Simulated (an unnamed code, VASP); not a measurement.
# Cross-check of Te2Pd (1T PdTe2 monolayer) between VASP and the unnamed code, part 2 of 2

Wanted: the spread between two codes on one cell, functional and k mesh. Of the first pair: The structure shown is the start of the unnamed-code relaxation below; VASP solves that cell, so the two are compared at the walk's first step.

VASP 6.6.1 and the unnamed code.

So far: Starting point; the unnamed code: relaxation, PBE; VASP: single point, PBE, start cell, pair 1.

## (3) VASP: single point, PBE, start cell, pair 1 (continued)

Level of this step: VASP Kohn-Sham DFT of a periodic cell, PBE, VASP PAW PBE potentials, recommended; plane waves and PAW (Pd, Te) (VASP).

Numbers of over 12 decimals in the logs are rounded to 6 here.

OUTCAR, selected parts (step 3):

```text
 ion  position               nearest neighbor table
   1  0.000  0.000  0.500-   2 2.71   3 2.71   3 2.71   2 2.71   3 2.71   2 2.71
   2  0.333  0.667  0.599-   1 2.71   1 2.71   1 2.71
   3  0.667  0.333  0.401-   1 2.71   1 2.71   1 2.71

----------------------------------------------------------------------------------------

  volume of cell :     202.6345

  direct lattice vectors                    reciprocal lattice vectors
     3.800440000  0.000000000  0.000000000     0.263127427  0.151916672  0.000000000
    -1.900220000  3.291278000  0.000000000     0.000000000  0.303833344  0.000000000
     0.000000000  0.000000000 16.200000000     0.000000000  0.000000000  0.061728395

 Following reciprocal coordinates:
            Coordinates               Weight
  0.000000  0.000000  0.000000      1.000000
  0.200000  0.000000  0.000000      6.000000
  0.400000  0.000000  0.000000      6.000000
  0.200000  0.200000  0.000000      6.000000
  0.400000  0.200000  0.000000      6.000000
   k-points           NKPTS =      5   k-points in BZ     NKDIM =      5   number of bands    NBANDS=     18
   number of dos      NEDOS =    301   number of ions     NIONS =      3
   total plane-waves  NPLWV =  94080
   dimension x,y,z NGX =    28 NGY =   28 NGZ =  120
   dimension x,y,z NGXF=    56 NGYF=   56 NGZF=  240
   ions per type =               1   2
   NGX,Y,Z   is equivalent  to a cutoff of  12.25, 12.25, 12.31 a.u.
   NGXF,Y,Z  is equivalent  to a cutoff of  24.50, 24.50, 24.63 a.u.
 SYSTEM =  Te2Pd
   PREC   = accura    normal or accurate (medium, high low for compatibility)
   ISTART =      0    job   : 0-new  1-cont  2-samecut
   ICHARG =      2    charge: 1-file 2-atom 10-const
   ISPIN  =      1    spin polarized calculation?
   LNONCOLLINEAR =      F non collinear calculations
   LSORBIT =      F    spin-orbit coupling
   LASPH  =      T    aspherical Exc in radial PAW
   ENCUT  =  520.0 eV  38.22 Ry    6.18 a.u.   7.07  7.07 30.12*2*pi/ulx,y,z
   NELM   =     60;   NELMIN=  2; NELMDL= -5     # of ELM steps
   EDIFF  = 0.1E-05   stopping-criterion for ELM
   LREAL  =      F    real-space projection
   EDIFFG = 0.1E-04   stopping-criterion for IOM
   NSW    =      0    number of steps for IOM
   IBRION =     -1    ionic relax: 0-MD 1-quasi-New 2-CG
   NFREE  =      0    steps in history (QN), initial steepest desc. (CG)
   ISIF   =      2    stress and relaxation
   ISYM   =      2    0-nonsym 1-usesym 2-fastsym
   POTIM  = 0.5000    time-step for ionic-motion
   TEBEG  =    0.0;   TEEND  =   0.0 temperature during run
   PSTRESS=    0.0 pullay stress
   NELECT =      22.0000    total number of electrons
   NUPDOWN=      -1.0000    fix difference up-down
   EMIN   =  10.00;   EMAX   =-10.00  energy-range for DOS
   EFERMI =   0.00;   METHOD = LEGACY
   ISMEAR =    -1;   SIGMA  =   0.05  broadening in eV -4-tet -1-fermi 0-gaus
   EFERMI_NEDOS =   21; number of points for ismear=-14 and -15
   IALGO  =     38    algorithm
   IMIX   =      4    mixing-type and parameters
     AMIX     =   0.40;   BMIX     =  1.00
     AMIX_MAG =   1.60;   BMIX_MAG =  1.00
  volume/ion in A,a.u.               =      67.54       455.82
  Fermi-wavevector in a.u.,A,eV,Ry     =   0.780988  1.475854  8.298776  0.609943
  Thomas-Fermi vector in A             =   1.884413
   LORBIT       =      0    0 simple, 1 ext, 2 COOP (PROOUT), +10 PAW based schemes
   GGA     = PE    functional components
   LHFCALC =     F    Hartree Fock is set to
   AEXX    =    0.0000 exact exchange contribution
   IVDW    =     0    specifies the selected vdW correction
   LEPSILON=     F    determine dielectric tensor
   LRPA    =     F    only Hartree local field effects (RPA)
[...]
maximum number of plane-waves:      5491
   NGX = 15   NGY = 15   NGZ = 61

 number of electron      22.0000002 magnetization

 Free energy of the ion-electron system (eV)
  ---------------------------------------------------
  PAW double counting   =      1831.06956967    -1695.25266807
  entropy T*S    EENTRO =        -0.03879743
  ext. energy  EPLUGINS =         0.00000000
  ---------------------------------------------------
  free energy    TOTEN  =       -11.99436866 eV

  energy without entropy =      -11.95557122  energy(sigma->0) =      -11.97496994

 E-fermi :   0.0711

 val. band max:        0.0468448531   @ k =   0.2000   0.2000   0.0000
 cond. band min:       0.2183475403   @ k =   0.4000   0.2000   0.0000
 fundamental gap:      0.1715026872
 Fermi energy:         0.0710630931

 k-point     1 :       0.0000    0.0000    0.0000
  band No.  band energies     occupation
      1     -12.5693      2.00000
      2     -11.4405      2.00000
      3      -5.1469      2.00000
      4      -4.4765      2.00000
      5      -4.4765      2.00000
      6      -3.3704      2.00000
      7      -3.3704      2.00000
      8      -2.4500      2.00000
      9      -1.3976      2.00000
     10       0.5823      0.00007
     11       0.5823      0.00007
     12       2.0177      0.00000
     13       2.0177      0.00000
     14       3.7107      0.00000
     15       4.3972      0.00000
     16       5.1501      0.00000
     17       5.2558      0.00000
     18       6.8968      0.00000

 k-point     2 :       0.2000    0.0000    0.0000
  band No.  band energies     occupation
      1     -12.1534      2.00000
      2     -11.2420      2.00000
      3      -4.7977      2.00000
      4      -4.6583      2.00000
      5      -4.3868      2.00000
      6      -3.7489      2.00000
      7      -3.4000      2.00000
      8      -2.6874      2.00000
      9      -1.0378      2.00000
     10      -0.9228      2.00000
     11       0.0415      1.28712
     12       0.2631      0.04208
     13       1.6298      0.00000
     14       4.3389      0.00000
     15       4.8016      0.00000
     16       5.3988      0.00000
     17       5.9468      0.00000
     18       6.9296      0.00000

 k-point     3 :       0.4000    0.0000    0.0000
  band No.  band energies     occupation
      1     -11.2355      2.00000
      2     -10.9078      2.00000
      3      -5.3829      2.00000
      4      -4.6067      2.00000
      5      -4.4119      2.00000
      6      -3.9923      2.00000
      7      -3.0625      2.00000
      8      -2.9420      2.00000
      9      -2.5886      2.00000
     10      -1.7563      2.00000
     11      -1.0770      2.00000
     12       0.8138      0.00000
     13       1.4252      0.00000
     14       3.6971      0.00000
     15       5.1079      0.00000
     16       5.4931      0.00000
     17       5.9460      0.00000
     18       6.5657      0.00000

------------------------ aborting loop because EDIFF is reached ----------------------------------------

  FORCE on cell =-STRESS in cart. coord.  units (eV):
  Direction    XX          YY          ZZ          XY          YZ          ZX
  --------------------------------------------------------------------------------------
  augment    21.94740    21.94742    20.66059     0.00000     0.00000    -0.00000
  -------------------------------------------------------------------------------------
  Total        0.5737336      0.5737337     -0.9733248      0.0000000      0.0000000      0.0000000
  in kB        4.5363585      4.5363596     -7.6958205      0.0000000      0.0000000      0.0000000
  external PRESSURE =       0.4589659 kB  Pullay stress =       0.0000000 kB

 VOLUME and BASIS-vectors are now :
 -----------------------------------------------------------------------------
  energy-cutoff  :      520.00
  volume of cell :      202.63
      direct lattice vectors                 reciprocal lattice vectors
     3.800440000  0.000000000  0.000000000     0.263127427  0.151916672  0.000000000
    -1.900220000  3.291278000  0.000000000     0.000000000  0.303833344  0.000000000
     0.000000000  0.000000000 16.200000000     0.000000000  0.000000000  0.061728395

 POSITION                                       TOTAL-FORCE (eV/Angst)
 -----------------------------------------------------------------------------------
      0.00000      0.00000      8.10000         0.000000      0.000000     -0.000000
     -0.00000      2.19419      9.69831        -0.000000      0.000000     -0.301549
      1.90022      1.09709      6.50169         0.000000     -0.000000      0.301549
 -----------------------------------------------------------------------------------
    total drift:                               -0.000000     -0.000000      0.000000

  FREE ENERGIE OF THE ION-ELECTRON SYSTEM (eV)
  ---------------------------------------------------
  free  energy   TOTEN  =       -11.9943686565 eV

  energy  without entropy=      -11.9555712233  energy(sigma->0) =      -11.97496994

[... 2 further parts left out ...]
```

## (4) Side by side

Known differences besides the potentials themselves: the data sets hold 50 valence electrons in the unnamed code (on its default PAW (the set named soft_2) files) and 22 in VASP; the cutoff is 420 eV in the unnamed code and 520 eV in VASP. Total energies have different zeros and are not compared.

Forces (eV/Å; atoms numbered as in POSCAR):

```csv
atom,"unnamed code x, y, z","VASP x, y, z"
Pd1,"0.000, 0.000, 0.000","0.000, 0.000, 0.000"
Te2,"0.000, 0.000, -0.294","0.000, 0.000, -0.302"
Te3,"0.000, 0.000, 0.294","0.000, 0.000, 0.302"
```

The forces differ by 3.8 meV/Å r.m.s., which is 2.6 % of the r.m.s. force of 0.142 eV/Å (both taken over all components). Where the cell holds vacuum, a pressure given here is an average over it and none of the material.

## (5) the unnamed code: relaxation, PBE

This run makes the geometry at which the two programs are then compared.

The structure compared here is the end of the unnamed-code relaxation.

This is the run of step 2 again, met here at its other cell.

## (6) VASP: single point, PBE, cell relaxed in part, pair 2

The same cell, functional, mesh and smearing now go to VASP, with its own data sets.

The input, INCAR:

```
SYSTEM = Te2Pd
PREC = Accurate
ENCUT = 520
EDIFF = 1E-6
ISMEAR = -1
SIGMA = 0.05
LREAL = .False.
LASPH = .True.
NELM = 60
ALGO = Normal
ISIF = 2
LWAVE = .False.
LCHARG = .False.
GGA = PE
NBANDS = 18
```

The input, POSCAR:

```
Te2Pd
1.0
    4.0319285563      0.0000000000      0.0000000000
   -2.0159642781      3.4917525560      0.0000000000
    0.0000000000      0.0000000000     16.2000000000
Pd Te
1 2
Direct
    0.0000000000      0.0000000000      0.5000000000
    0.3333333333      0.6666666667      0.5853299054
    0.6666666667      0.3333333333      0.4146700946
```

The input, KPOINTS:

```
regular mesh
0
Gamma
  5 5 1
  0 0 0
```

The projector-augmented-wave data sets are Pd and Te (PBE family, release 64).

Launch:

```
> mpirun -np 1 vasp_std > vasp.out
```

The log of the run:

```text
[... set-up lines as in an earlier step ...]
 entering main loop
N       E                     dE             d eps       ncg     rms          rms(c)
DAV:   1     0.132947041135E+03    0.13295E+03   -0.75045E+03   180   0.913E+02
DAV:   2    -0.271130304931E+01   -0.13566E+03   -0.12898E+03   240   0.165E+02
DAV:   3    -0.123080597671E+02   -0.95968E+01   -0.95301E+01   218   0.492E+01
DAV:   4    -0.125296672179E+02   -0.22161E+00   -0.22152E+00   264   0.777E+00
[...]
DAV:  19    -0.121557063021E+02   -0.25134E-05   -0.98844E-08   182   0.211E-03    0.163E-03
DAV:  20    -0.121557087992E+02   -0.24971E-05   -0.14484E-07   154   0.187E-03    0.611E-04
DAV:  21    -0.121557088774E+02   -0.78187E-07   -0.84724E-09   184   0.664E-04
   1 F= -.12155709E+02 E0= -.12151755E+02  d E =-.790717E-02
```

Parts of OUTCAR (step 6):

```text
 POSITION                                       TOTAL-FORCE (eV/Angst)
 -----------------------------------------------------------------------------------
      0.00000      0.00000      8.10000         0.000000      0.000000      0.000000
     -0.00000      2.32784      9.48234         0.000000     -0.000000     -0.011452
      2.01596      1.16392      6.71766        -0.000000      0.000000      0.011452
 -----------------------------------------------------------------------------------
    total drift:                               -0.000000     -0.000000      0.000000

  FREE ENERGIE OF THE ION-ELECTRON SYSTEM (eV)
  ---------------------------------------------------
  free  energy   TOTEN  =       -12.1557088774 eV

  energy  without entropy=      -12.1478017066  energy(sigma->0) =      -12.15175529

[... 1 further part left out ...]
[key lines of the parts left out:]
E-fermi :  -0.4456
```

## (7) Differences

What differs besides the data sets and the points named for the pairs above, as far as they apply: the data sets hold 50 valence electrons in the unnamed code (on its default PAW (the set named soft_2) files) and 22 in VASP; the unnamed code's pressure holds a Pulay correction, VASP's none. Total energies have different zeros and are not compared.

The two programs side by side:

```csv
quantity,unnamed code,VASP,difference
pressure (GPa),0.00,-0.04,+0.04
gap on the k mesh (eV),0.261,0.250,+0.011
```

The largest component of a force difference here is 12 meV/Å. A gap on the mesh is an upper bound, since the band edges may lie between its points. Where the cell holds vacuum, a pressure given here is an average over it and none of the material.

## (8) Results

```json
{"r.m.s. force difference (single point, PBE, start cell, pair 1)": "3.8 meV/Å", "difference in gap on the k mesh (single point, PBE, cell relaxed in part, pair 2)": "0.011 eV"}
```

The r.m.s. force difference is 3.8 meV/Å (single point, PBE, start cell, pair 1), within the 12 meV/Å picked in this series as the mark of a large difference. The data sets hold unlike numbers of valence electrons (50 in the unnamed code and 22 in VASP), so part of the differences may come from the potentials. Such differences can come from data sets, numerical settings and the points named under the comparisons, not from the functional's error against experiment.

[Lines on the potential files, build, host, timing and source positions are cut from VASP's logs without a mark.]

[Logs are printed without paths, hosts, clocks, repeated set-up lines and the standing remarks that a program may print on its own settings, such as how far it seeks lower states.]

[Hosts, paths, dates, database ids (printed as entryN), source tags and the programs' standing remarks are cut or masked in the printed files.]

[VASP runs that did not converge can be left out without a line of their own.]
